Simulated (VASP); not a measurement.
A 63-atom supercell of ZnS (zinc blende) holds Zn vacancy in charge state -1. It is relaxed twice, with the total moment held at 1 and at 3 μB. These are PBE GGA, VASP's PBE PAW potentials (set 64) (plane waves; VASP) values and carry that method's errors. Settings: PREC = Normal, LREAL = Auto, ISYM = 0, NELECT = 565.0, EDIFF = 1E-5, 400 eV cut-off, 1×1×1 Γ-centred mesh, Gaussian smearing of 0.050 eV, potentials Zn S.

The cell is charged, with a uniform compensating background. The supercell is sampled at Γ alone, which is coarse: total energies, pressure and levels can be off, energies of defects by several tenths of an eV.

**Question.** Which spin state lies lower, and by how much?

**Answer.** The state with 1 μB lies lower, by 1.91 eV.

The vacancy in this charge state has one hole, which gives 1 μB. To reach 3 μB, an electron has to go from the vacancy's levels into the conduction band, so the difference is mostly the cost of that excitation and not an exchange splitting within the vacancy's own levels.
